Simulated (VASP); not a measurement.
VASP input:

**KPOINTS**
```
Automatic mesh
0
Gamma
8 8 8
0 0 0
```

File POSCAR:
```
ZnSe
2.8671470
  0.0000000000   0.9999999293   0.9999999293
  0.9999999293   0.0000000000   0.9999999293
  0.9999999293   0.9999999293   0.0000000000
Zn Se
1 1
Cart
 -0.0000000000  -0.0000000000   0.0523168153
  0.4999999647   0.4999999647   0.4999999647
```

INCAR:
```
! general
SYSTEM  = ZnSe
PREC    = Accurate
ENCUT   = 480
LREAL   = .False.
LASPH   = .True.

! electronic loop
EDIFF   = 1E-7
NELM    = 100
ALGO    = Normal
LMAXMIX = 4

! smearing
ISMEAR  = 0
SIGMA   = 0.05

! functional
GGA     = PE

! ions
ISIF    = 2

! output
LWAVE   = .False.
LCHARG  = .False.
```

POTCAR, in this order: Zn Se (PBE.64 set). Program: vasp_std.

Question: Write an equivalent input for the unnamed code.

Answer: One equivalent input (not run):
Unnamed-code input:
```yaml
crystal:
  lattice:
    - [0.0000000, 2.8671468, 2.8671468]
    - [2.8671468, 0.0000000, 2.8671468]
    - [2.8671468, 2.8671468, 0.0000000]
  atoms:
    - { symbol: Zn, position: [0.0261584, 0.0261584, -0.0261584] }
    - { symbol: Se, position: [0.2500000, 0.2500000, 0.2500000] }
kpoints:
  mp_grid: { grid: [8, 8, 8] }
hamiltonian:
  xc: pbe
  pseudopotentials: { kind: paw }
scf:
  occupations: { method: gaussian, width: 0.05 }
  max_iter: 100
output: { forces: true, stress: true, eigenvalues: true }
```
The two are equivalent in intent, not identical: each code has its own PAW files, so the cut-off isn't converted (ENCUT is set for VASP's; basis.ecutwfc is left out, and the unnamed code then takes the one that its files recommend); the unnamed code stops its SCF on the density residual and VASP on the energy change (EDIFF).

The compound is ZnSe in the zinc blende structure. This cell was strained or had an atom moved on purpose.
